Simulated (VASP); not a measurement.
An input for the unnamed code (written as the equivalent of a VASP run, and not itself run):

Unnamed-code input:
```yaml
crystal:
  lattice:
    - [0.0000000, 2.5362106, 2.4347622]
    - [2.5362106, 0.0000000, 2.4347622]
    - [2.5362106, 2.5362106, 0.0000000]
  atoms:
    - { symbol: Hf, position: [0.0000000, 0.0000000, 0.0000000] }
    - { symbol: O, position: [0.2500000, 0.2500000, 0.2500000] }
    - { symbol: O, position: [0.7500000, 0.7500000, 0.7500000] }
kpoints:
  mp_grid: { grid: [8, 8, 8] }
hamiltonian:
  xc: pbe
  pseudopotentials: { kind: paw }
scf:
  occupations: { method: gaussian, width: 0.05 }
  max_iter: 100
relax:
  max_steps: 30
  f_tol: 0.01
output: { forces: true, stress: true, eigenvalues: true }
```

Task: Write the VASP files for the same calculation (PBE).

Result: This is not unique; one that fits is 
**INCAR**
```
ISMEAR = 0   ! Gaussian
EDIFF = 1E-7   ! SCF stop (eV)
NSW = 30
PREC = Accurate
LWAVE = .FALSE.
EDIFFG = -0.01   ! ionic stop
LCHARG = .FALSE.
ISIF = 2   ! forces and stress, cell fixed
NELM = 100
IBRION = 2   ! conjugate gradients
GGA = PE   ! PBE
LREAL = .FALSE.   ! projection in real space or not
SIGMA = 0.05   ! width (eV)
ENCUT = 600
SYSTEM = HfO2
LMAXMIX = 6
LASPH = .TRUE.
ALGO = Normal   ! blocked Davidson
```

POSCAR:
```
HfO2
1
    0.0000000000     2.5362106455     2.4347622197
    2.5362106455     0.0000000000     2.4347622197
    2.5362106455     2.5362106455     0.0000000000
Hf O
1 2
Direct
  0.0000000000   0.0000000000   0.0000000000
  0.2500000000   0.2500000000   0.2500000000
  0.7500000000   0.7500000000   0.7500000000
```

**KPOINTS**
```
kpoints
0
G
 8 8 8
0 0 0
```

POTCAR, in this order: Hf_pv O (PBE.64 set). Program: vasp_std.

Limits of the translation: each code has its own PAW files, so the cut-off isn't converted (ENCUT is set for VASP's; basis.ecutwfc is left out, and the unnamed code then takes the one that its files recommend); the unnamed code stops its SCF on the density residual and VASP on the energy change (EDIFF).

The compound is HfO2 in the fluorite structure, the high-temperature cubic form, which is unstable at 0 K; the monoclinic form is the stable one. This cell was strained or had an atom moved on purpose.
